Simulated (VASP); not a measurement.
Here is a VASP 6.6.1 calculation.

File INCAR:

```
SYSTEM = Rb2PdBrCl6
PREC = Accurate
ENCUT = 520
EDIFF = 1E-6
ISMEAR = -1
SIGMA = 0.05
LREAL = .False.
LASPH = .True.
NELM = 100
ALGO = Fast
ISIF = 2
LWAVE = .False.
LCHARG = .False.
GGA = PE
NBANDS = 50
```

KPOINTS

```
regular mesh
0
Gamma
  3 3 3
  0 0 0
```

POSCAR

```
Rb2PdBrCl6
1.0
    0.0029070000      5.2961990000      5.2867080000
    5.4248320000     -0.0033320000      5.2929480000
    5.3788540000      5.2564610000      0.0426460000
Pd Rb Cl Br
1 2 6 1
Direct
    0.9906628052      0.9916427809     -0.0057367884
    0.2290485870      0.2399103966      0.2984980739
    0.7680186627      0.7405385413      0.7454298245
    0.7771014547      0.2444384026      0.2440268313
    0.2330620445      0.7526457748      0.1894451131
    0.2305957061      0.7575910841      0.7848713318
    0.7926883951      0.2318029576      0.6941546569
    0.1868380197      0.2149530206      0.8235188829
    0.7628181726      0.8040148242      0.2014821634
    0.4000015437      0.6370323356      0.4966377218
```

Potentials or basis: VASP PAW PBE potentials, release 64 (Pd, Rb_sv, Cl, Br).

Run with:

```sh
$ cat potpaw_PBE.64/Pd/POTCAR potpaw_PBE.64/Rb_sv/POTCAR potpaw_PBE.64/Cl/POTCAR potpaw_PBE.64/Br/POTCAR > POTCAR
$ mpirun -np 1 vasp_std > vasp.out
```

(1) What does it give for the largest force?

(2) Estimate the band gap on the k mesh.

(3) Estimate the pressure.

Results:

(1) 1.589 eV/Å.

(2) none (metal or under the smearing width).

(3) 2.1 GPa.

Caveat: an odd number of electrons without spin polarisation forces a metal; a magnetic or distorted state may lie lower.

Timing: the PBE single point behind this (10 atoms in its input) needed 3.5 min (wall time) on one MPI rank of Intel Xeon 6975P-C (Granite Rapids). The host was shared with other jobs, which can slow a run.
